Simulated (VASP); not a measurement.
# YbFe2Ge2 (I4/mmm) in VASP: further runs

The runs below take YbFe2Ge2 through single point, with r2SCAN, r2SCAN+U.

Program: VASP 6.6.1. These are calculated values, not measurements. Logs are shortened: lines on timing, memory, paths and dates and some standing lists are left out, and cuts for length are marked.

### Step 1. The cell of the first run

It takes space group I4/mmm (No. 139, tetragonal). The conventional cell has a = 3.893 Å, b = 3.893 Å, c = 10.320 Å, α = 90.00°, β = 90.00°, γ = 90.00°. Within 3.1 Å of Ge (site symmetry 4mm) lie 4 Fe at 2.34 Å and 1 Ge at 2.58 Å and 4 Yb at 3.04 Å. Within 4.0 Å of Yb (site symmetry 4/mmm) lie 10 Ge at 3.04 to 3.87 Å and 8 Fe at 3.23 Å and 4 Yb at 3.89 Å. Within 3.1 Å of Fe (site symmetry -4m2) lie 4 Ge at 2.34 Å and 4 Fe at 2.75 Å.

### Step 2. Single point, r2SCAN

Contents of POSCAR:

```
YbFe2Ge2
1.0
    0.0000000000      3.8927952600      0.0000000000
    3.8927952600      0.0000000000      0.0000000000
    1.9463971300      1.9463971300     -5.1597539200
Ge Yb Fe
2 1 2
Direct
    0.3750000000      0.3750000000      0.2500000000
    0.6250000000      0.6250000000      0.7500000000
    0.0000000000      0.0000000000      0.0000000000
    0.7500000000      0.2500000000      0.5000000000
    0.2500000000      0.7500000000      0.5000000000
```

Contents of INCAR.step1:

```
PREC = Accurate ; ENCUT = 520
ISMEAR = -1 ; SIGMA = 0.022
LREAL = False ; LASPH = True
NELM = 60 ; NBANDS = 42
GGA = PE ; ALGO = Normal
EDIFF = 1E-4 ; LWAVE = True
LCHARG = False
```

Contents of INCAR.step2:

```
PREC = Accurate ; ENCUT = 520
EDIFF = 1E-6 ; ISMEAR = -1
SIGMA = 0.022 ; LREAL = False
LASPH = True ; NELM = 60
ALGO = Normal ; ISIF = 2
LWAVE = False ; LCHARG = False
METAGGA = R2SCAN ; LMIXTAU = True
NBANDS = 42 ; ISTART = 1
```

Contents of KPOINTS:

```
regular mesh
0
Gamma
  5 5 5
```

Potentials or basis: VASP PAW PBE potentials, release 64 (Ge_d, Yb, Fe).

Started as:

```
$ cat potpaw_PBE.64/Ge_d/POTCAR potpaw_PBE.64/Yb/POTCAR potpaw_PBE.64/Fe/POTCAR > POTCAR
$ cp INCAR.step1 INCAR
$ mpirun -np 1 vasp_std > vasp.out
$ cp INCAR.step2 INCAR
$ mpirun -np 1 vasp_std > vasp.out
```

OUTCAR:

```text
PREC = Accurate
   ENCUT = 520
   EDIFF = 1E-6
   ISMEAR = -1
   LREAL = False
   LASPH = True
   NELM = 60
   ISIF = 2
   METAGGA = R2SCAN
   ISTART = 1

 ion  position               nearest neighbor table
   1  0.375  0.375  0.250-   4 2.34   5 2.34   5 2.34   4 2.34   2 2.58   3 3.04   3 3.04   3 3.04
                             3 3.04
   2  0.625  0.625  0.750-   4 2.34   5 2.34   5 2.34   4 2.34   1 2.58   3 3.04   3 3.04   3 3.04
                             3 3.04
   3  0.000  0.000  0.000-   1 3.04   2 3.04   2 3.04   2 3.04   1 3.04   1 3.04   2 3.04   1 3.04
                             5 3.23   4 3.23   5 3.23   4 3.23   4 3.23   5 3.23   5 3.23   4 3.23
   4  0.750  0.250  0.500-   1 2.34   2 2.34   1 2.34   2 2.34   5 2.75   5 2.75   5 2.75   5 2.75
                             3 3.23   3 3.23   3 3.23   3 3.23
   5  0.250  0.750  0.500-   1 2.34   2 2.34   1 2.34   2 2.34   4 2.75   4 2.75   4 2.75   4 2.75
                             3 3.23   3 3.23   3 3.23   3 3.23

  LATTYP: Found a body centered tetragonal cell.
 ALAT       =     3.8927952600
 C/A-ratio  =     2.6509248884

  Lattice vectors:

 A1 = (  -1.9463971300,   1.9463981300,   5.1597539200)
 A2 = (   1.9463981300,  -1.9463971300,   5.1597539200)
 A3 = (   1.9463971300,   1.9463971300,  -5.1597539200)

Analysis of symmetry for initial positions (statically):
=====================================================================
 Subroutine PRICEL returns:
 Original cell was already a primitive cell.

 Routine SETGRP: Setting up the symmetry group for a
 body centered tetragonal supercell.

 Subroutine GETGRP returns: Found 16 space group operations
 (whereof 16 operations were pure point group operations)
 out of a pool of 16 trial point group operations.

The static configuration has the point symmetry D_4h.

Analysis of symmetry for dynamics (positions and initial velocities):
=====================================================================
 Subroutine PRICEL returns:
 Original cell was already a primitive cell.

 Routine SETGRP: Setting up the symmetry group for a
 body centered tetragonal supercell.

 Subroutine GETGRP returns: Found 16 space group operations
 (whereof 16 operations were pure point group operations)
 out of a pool of 16 trial point group operations.

The dynamic configuration has the point symmetry D_4h.

 Subroutine INISYM returns: Found 16 space group operations
 (whereof 16 operations are pure point group operations),
 and found     1 'primitive' translations

[... 96 lines left out ...]
   NSW    =      0    number of steps for IOM
   IBRION =     -1    ionic relax: 0-MD 1-quasi-New 2-CG
   NFREE  =      0    steps in history (QN), initial steepest desc. (CG)
   ISIF   =      2    stress and relaxation
   ISYM   =      2    0-nonsym 1-usesym 2-fastsym
   POTIM  = 0.5000    time-step for ionic-motion
   TEBEG  =    0.0;   TEEND  =   0.0 temperature during run
   PSTRESS=    0.0 pullay stress
   NELECT =      68.0000    total number of electrons
   NUPDOWN=      -1.0000    fix difference up-down
   EMIN   =  10.00;   EMAX   =-10.00  energy-range for DOS
   EFERMI =   0.00;   METHOD = LEGACY
   ISMEAR =    -1;   SIGMA  =   0.02  broadening in eV -4-tet -1-fermi 0-gaus
   EFERMI_NEDOS =   21; number of points for ismear=-14 and -15
   IALGO  =     38    algorithm
   IMIX   =      4    mixing-type and parameters
     AMIX     =   0.40;   BMIX     =  1.00
     AMIX_MAG =   1.60;   BMIX_MAG =  1.00
  volume/ion in A,a.u.               =      15.64       105.53
  Fermi-wavevector in a.u.,A,eV,Ry     =   1.562645  2.952972 33.223530  2.441861
  Thomas-Fermi vector in A             =   2.665533
   LORBIT       =      0    0 simple, 1 ext, 2 COOP (PROOUT), +10 PAW based schemes
   METAGGA = R2SCAN    functional components
   LHFCALC =     F    Hartree Fock is set to
   AEXX    =    0.0000 exact exchange contribution
   IVDW    =     0    specifies the selected vdW correction
   LEPSILON=     F    determine dielectric tensor
   LRPA    =     F    only Hartree local field effects (RPA)
 non-spin polarized calculation
  energy-cutoff  :      520.00
  volume of cell :       78.19
 maximum number of plane-waves:      2131
 NGX is ok and might be reduce to    30
   NGX = 15   NGY = 15   NGZ = 21

 number of electron      67.9999972 magnetization

 Free energy of the ion-electron system (eV)
  ---------------------------------------------------
  ext. energy  EPLUGINS =         0.00000000
  ---------------------------------------------------
  free energy    TOTEN  =       -92.87191400 eV

  energy without entropy =      -92.85471679  energy(sigma->0) =      -92.86331540

 E-fermi :   5.5427     XC(G=0): -13.1960

 val. band max:        5.5315548423   @ k =   0.2000   0.0000   0.0000
 cond. band min:       5.5545880337   @ k =  -0.4000   0.2000  -0.0000
 fundamental gap:      0.0230331914
 Fermi energy:         5.5426794281

 k-point     1 :       0.0000    0.0000    0.0000
  band No.  band energies     occupation
      1     -47.3917      2.00000
      2     -19.1864      2.00000
      3     -19.1864      2.00000
      4     -19.1228      2.00000
      5     -19.0909      2.00000
      6     -19.0047      2.00000
[... 799 lines left out ...]
     41       9.9510      0.00000
     42      10.2589      0.00000

------------------------ aborting loop because EDIFF is reached ----------------------------------------

  FORCE on cell =-STRESS in cart. coord.  units (eV):
  Direction    XX          YY          ZZ          XY          YZ          ZX
  --------------------------------------------------------------------------------------
  -------------------------------------------------------------------------------------
  Total        0.2228446      0.2228446     -1.9773445     -0.0000000     -0.0000002     -0.0000002
  in kB        4.5662585      4.5662585    -40.5173281     -0.0000000     -0.0000039     -0.0000039
  external PRESSURE =     -10.4616037 kB  Pullay stress =       0.0000000 kB

 VOLUME and BASIS-vectors are now :
 -----------------------------------------------------------------------------
  energy-cutoff  :      520.00
  volume of cell :       78.19
      direct lattice vectors                 reciprocal lattice vectors
     0.000000000  3.892795260  0.000000000     0.000000000  0.256884818  0.096903821
     3.892795260  0.000000000  0.000000000     0.256884818  0.000000000  0.096903821
     1.946397130  1.946397130 -5.159753920     0.000000000  0.000000000 -0.193807692

 POSITION                                       TOTAL-FORCE (eV/Angst)
 -----------------------------------------------------------------------------------
      1.94640      1.94640     -1.28994        -0.000000     -0.000000     -0.778516
      3.89279      3.89279     -3.86982         0.000000      0.000000      0.778516
      0.00000      0.00000      0.00000         0.000000      0.000000      0.000000
      1.94640      3.89280     -2.57988         0.000000      0.000000      0.000000
      3.89280      1.94640     -2.57988        -0.000000     -0.000000      0.000000
 -----------------------------------------------------------------------------------
    total drift:                                0.000000     -0.000000     -0.000000

  FREE ENERGIE OF THE ION-ELECTRON SYSTEM (eV)
  ---------------------------------------------------
  free  energy   TOTEN  =       -92.8719140008 eV

  energy  without entropy=      -92.8547167949  energy(sigma->0) =      -92.86331540
```

OSZICAR.step1:

```text
N       E                     dE             d eps       ncg     rms          rms(c)
DAV:   1     0.599590051208E+03    0.59959E+03   -0.27368E+04  2210   0.870E+03
DAV:   2     0.102064581004E+03   -0.49753E+03   -0.47261E+03  1898   0.116E+03
DAV:   3    -0.195624513772E+02   -0.12163E+03   -0.11785E+03  1878   0.291E+02
DAV:   4    -0.317605123321E+02   -0.12198E+02   -0.11876E+02  2374   0.988E+01
[... 21 lines left out ...]
DAV:  26    -0.307352750906E+02    0.19196E-02   -0.17982E-03  2032   0.202E+00    0.252E+00
DAV:  27    -0.307351901107E+02    0.84980E-04   -0.23534E-03  2224   0.217E+00    0.193E+00
DAV:  28    -0.307346466067E+02    0.54350E-03   -0.11539E-03  2288   0.458E-01    0.659E-01
DAV:  29    -0.307340166403E+02    0.62997E-03   -0.31712E-04  1082   0.113E+00    0.203E-01
DAV:  30    -0.307340090651E+02    0.75751E-05   -0.23926E-04  1452   0.236E-01
   1 F= -.30734009E+02 E0= -.30726201E+02  d E =-.156159E-01
```

Wall time 12 min (1 thread of Intel Xeon Platinum 8259CL at 2.50GHz (Skylake/Cascade Lake), shared host); peak memory 0.25 GiB.

What came out:

- Free energy: -92.8719 eV
- Pressure: -1.0 GPa
- Largest force: 0.779 eV/Å
- Band gap on the k mesh: zero (bands 34 and 35 overlap by 0.60 eV)

Forces on the atoms (eV/Å):
```
Ge   0.000  0.000 -0.779
Ge   0.000  0.000  0.779
Yb   0.000  0.000  0.000
Fe   0.000  0.000  0.000
Fe   0.000  0.000  0.000
```

Caveat: the PAW data sets were made with another functional, which shifts forces and pressure a little; spin-orbit coupling is left out, which moves the levels of the heavy elements; the run has no spin polarisation. Spin polarisation is off, so any magnetic state and its effect on volume and gap are missing.

### Step 3. Single point, r2SCAN

POSCAR is that of step 2.

Contents of INCAR.step1:

```
SYSTEM = YbFe2Ge2
PREC = Accurate ; ENCUT = 520
ISMEAR = -1 ; SIGMA = 0.022
LREAL = .FALSE. ; LASPH = .TRUE.
NELM = 100 ; NBANDS = 42
GGA = PE ; ALGO = Normal
EDIFF = 1E-4 ; LWAVE = .TRUE.
LCHARG = .FALSE.
```

Contents of INCAR.step2:

```
SYSTEM = YbFe2Ge2
PREC = Accurate ; ENCUT = 520
EDIFF = 1E-6 ; ISMEAR = -1
SIGMA = 0.022 ; LREAL = .FALSE.
LASPH = .TRUE. ; NELM = 100
ALGO = Normal ; ISIF = 2
LWAVE = .FALSE. ; LCHARG = .FALSE.
METAGGA = R2SCAN ; LMIXTAU = .TRUE.
NBANDS = 42 ; ISTART = 1
```

Contents of KPOINTS:

```
regular mesh
0
G
  5 5 5
  0 0 0
```

Potentials or basis: VASP PAW PBE potentials, release 64 (Ge_d, Yb, Fe).

Started as:

```
$ cat potpaw_PBE.64/Ge_d/POTCAR potpaw_PBE.64/Yb/POTCAR potpaw_PBE.64/Fe/POTCAR > POTCAR
$ cp INCAR.step1 INCAR
$ mpirun -np 1 vasp_std > vasp.out
$ cp INCAR.step2 INCAR
$ mpirun -np 1 vasp_std > vasp.out
```

OUTCAR:

```text
SYSTEM = YbFe2Ge2
   PREC = Accurate
   ENCUT = 520
   EDIFF = 1E-6
   ISMEAR = -1
   LREAL = .FALSE.
   LASPH = .TRUE.
   NELM = 100
   ISIF = 2
   METAGGA = R2SCAN
   ISTART = 1

 ion  position               nearest neighbor table
   1  0.375  0.375  0.250-   4 2.34   5 2.34   5 2.34   4 2.34   2 2.58   3 3.04   3 3.04   3 3.04
                             3 3.04
   2  0.625  0.625  0.750-   4 2.34   5 2.34   5 2.34   4 2.34   1 2.58   3 3.04   3 3.04   3 3.04
                             3 3.04
   3  0.000  0.000  0.000-   1 3.04   2 3.04   2 3.04   2 3.04   1 3.04   1 3.04   2 3.04   1 3.04
                             5 3.23   4 3.23   5 3.23   4 3.23   4 3.23   5 3.23   5 3.23   4 3.23
   4  0.750  0.250  0.500-   1 2.34   2 2.34   1 2.34   2 2.34   5 2.75   5 2.75   5 2.75   5 2.75
                             3 3.23   3 3.23   3 3.23   3 3.23
   5  0.250  0.750  0.500-   1 2.34   2 2.34   1 2.34   2 2.34   4 2.75   4 2.75   4 2.75   4 2.75
                             3 3.23   3 3.23   3 3.23   3 3.23

  LATTYP: Found a body centered tetragonal cell.
 ALAT       =     3.8927952600
 C/A-ratio  =     2.6509248884

  Lattice vectors:

 A1 = (  -1.9463971300,   1.9463981300,   5.1597539200)
 A2 = (   1.9463981300,  -1.9463971300,   5.1597539200)
 A3 = (   1.9463971300,   1.9463971300,  -5.1597539200)

Analysis of symmetry for initial positions (statically):
=====================================================================
 Subroutine PRICEL returns:
 Original cell was already a primitive cell.

 Routine SETGRP: Setting up the symmetry group for a
 body centered tetragonal supercell.

 Subroutine GETGRP returns: Found 16 space group operations
 (whereof 16 operations were pure point group operations)
 out of a pool of 16 trial point group operations.

The static configuration has the point symmetry D_4h.

Analysis of symmetry for dynamics (positions and initial velocities):
=====================================================================
 Subroutine PRICEL returns:
 Original cell was already a primitive cell.

[... 128 lines left out ...]
  Fermi-wavevector in a.u.,A,eV,Ry     =   1.562645  2.952972 33.223530  2.441861
  Thomas-Fermi vector in A             =   2.665533
   LORBIT       =      0    0 simple, 1 ext, 2 COOP (PROOUT), +10 PAW based schemes
   METAGGA = R2SCAN    functional components
   LHFCALC =     F    Hartree Fock is set to
   AEXX    =    0.0000 exact exchange contribution
   IVDW    =     0    specifies the selected vdW correction
   LEPSILON=     F    determine dielectric tensor
   LRPA    =     F    only Hartree local field effects (RPA)
 non-spin polarized calculation
  energy-cutoff  :      520.00
  volume of cell :       78.19
 maximum number of plane-waves:      2131
 NGX is ok and might be reduce to    30
   NGX = 15   NGY = 15   NGZ = 21

 number of electron      67.9999972 magnetization

 Free energy of the ion-electron system (eV)
  ---------------------------------------------------
  ext. energy  EPLUGINS =         0.00000000
  ---------------------------------------------------
  free energy    TOTEN  =       -92.87191400 eV

  energy without entropy =      -92.85471679  energy(sigma->0) =      -92.86331540

 E-fermi :   5.5427     XC(G=0): -13.1960

 val. band max:        5.5315548423   @ k =   0.2000   0.0000   0.0000
 cond. band min:       5.5545880337   @ k =  -0.4000   0.2000  -0.0000
 fundamental gap:      0.0230331914
 Fermi energy:         5.5426794281

 k-point     1 :       0.0000    0.0000    0.0000
  band No.  band energies     occupation
      1     -47.3917      2.00000
      2     -19.1864      2.00000
      3     -19.1864      2.00000
      4     -19.1228      2.00000
      5     -19.0909      2.00000
      6     -19.0047      2.00000
[... 799 lines left out ...]
     41       9.9510      0.00000
     42      10.2589      0.00000

------------------------ aborting loop because EDIFF is reached ----------------------------------------

  FORCE on cell =-STRESS in cart. coord.  units (eV):
  Direction    XX          YY          ZZ          XY          YZ          ZX
  --------------------------------------------------------------------------------------
  -------------------------------------------------------------------------------------
  Total        0.2228446      0.2228446     -1.9773445     -0.0000000     -0.0000002     -0.0000002
  in kB        4.5662585      4.5662585    -40.5173281     -0.0000000     -0.0000039     -0.0000039
  external PRESSURE =     -10.4616037 kB  Pullay stress =       0.0000000 kB

 VOLUME and BASIS-vectors are now :
 -----------------------------------------------------------------------------
  energy-cutoff  :      520.00
  volume of cell :       78.19
      direct lattice vectors                 reciprocal lattice vectors
     0.000000000  3.892795260  0.000000000     0.000000000  0.256884818  0.096903821
     3.892795260  0.000000000  0.000000000     0.256884818  0.000000000  0.096903821
     1.946397130  1.946397130 -5.159753920     0.000000000  0.000000000 -0.193807692

 POSITION                                       TOTAL-FORCE (eV/Angst)
 -----------------------------------------------------------------------------------
      1.94640      1.94640     -1.28994        -0.000000     -0.000000     -0.778516
      3.89279      3.89279     -3.86982         0.000000      0.000000      0.778516
      0.00000      0.00000      0.00000         0.000000      0.000000      0.000000
      1.94640      3.89280     -2.57988         0.000000      0.000000      0.000000
      3.89280      1.94640     -2.57988        -0.000000     -0.000000      0.000000
 -----------------------------------------------------------------------------------
    total drift:                                0.000000     -0.000000     -0.000000

  FREE ENERGIE OF THE ION-ELECTRON SYSTEM (eV)
  ---------------------------------------------------
  free  energy   TOTEN  =       -92.8719140008 eV

  energy  without entropy=      -92.8547167949  energy(sigma->0) =      -92.86331540
```

Run time: 9.3 min. Hardware: 1 thread of Intel Xeon Platinum 8259CL at 2.50GHz (Skylake/Cascade Lake), shared host; peak memory 0.25 GiB.

What came out:

```
Free energy            : -92.8719 eV
Pressure               : -1.0 GPa
Largest force          : 0.779 eV/Å
Band gap on the k mesh : zero (bands 34 and 35 overlap by 0.60 eV)
```

Forces in eV/Å, atoms in the order of the input:
```
Ge   0.000  0.000 -0.779
Ge   0.000  0.000  0.779
Yb   0.000  0.000  0.000
Fe   0.000  0.000  0.000
Fe   0.000  0.000  0.000
```

Stress tensor (GPa, compression positive):
```
 0.46  0.00  0.00
 0.00  0.46  0.00
 0.00  0.00 -4.05
```

Levels at points of the mesh, in eV from the Fermi level:
| k point | band 30 | band 31 | band 32 | band 33 | band 34 | band 35 | band 36 | band 37 | band 38 | band 39 |
| --- | --- | --- | --- | --- | --- | --- | --- | --- | --- | --- |
| (0.00, 0.00, 0.00) | -0.26 | -0.26 | -0.06 | 0.18 | 0.19 | 0.19 | 0.69 | 1.10 | 3.15 | 3.15 |

Caveat: the PAW data sets were made with another functional, which shifts forces and pressure a little; spin-orbit coupling is left out, which moves the levels of the heavy elements; the run has no spin polarisation. Spin polarisation is off, so any magnetic state and its effect on volume and gap are missing.

[end of part 1 of 2]
